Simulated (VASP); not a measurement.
Here is the system:

```
TaTe
1.0
    3.41975     0.00000     0.00000
    0.00000     3.41975     0.00000
    0.00000     0.00000     3.41975
Ta Te
1 1
Direct
  0.03509   0.01462   0.00000
  0.50000   0.50000   0.50000
```

The numbers are results of PBE GGA, VASP's PBE PAW potentials (set 64) (plane waves; VASP), not measurements. Run with 400 eV cut-off, 6×6×6 Γ-centred mesh, Gaussian smearing of 0.050 eV, potentials Ta_pv Te.

Question: The ions, cell shape and volume are relaxed. What does this cell relax into?

Answer: 
```
TaTe
1.0
    3.41918     0.00019     0.00000
    0.00019     3.41918     0.00000
    0.00000     0.00000     3.41921
Ta Te
1 1
Direct
  0.01738   0.00755   0.00000
  0.51771   0.50707   0.50000
```
Space group Pm-3m (221), at a tolerance of 0.03 Å.

Question: How do energy and volume change from the first to the last step?

Answer: The energy (σ→0) changes by -17.3 meV/atom and the volume by -0.0 %, in 10 ionic steps.

The structure was generated: TaTe was put into the CsCl type (Pm-3m), which need not be its known phase. This run relaxes it. Ta starts off its ideal site, displaced in the xy plane, which leaves only a mirror plane as point symmetry. That mirror was kept, so distortions that break it aren't found. The k-mesh is coarse (spacing up to 0.31 per Å, 2π included), so the numbers may not be converged in it. The electron count is odd and the run is not spin-polarised, which forces a metal.
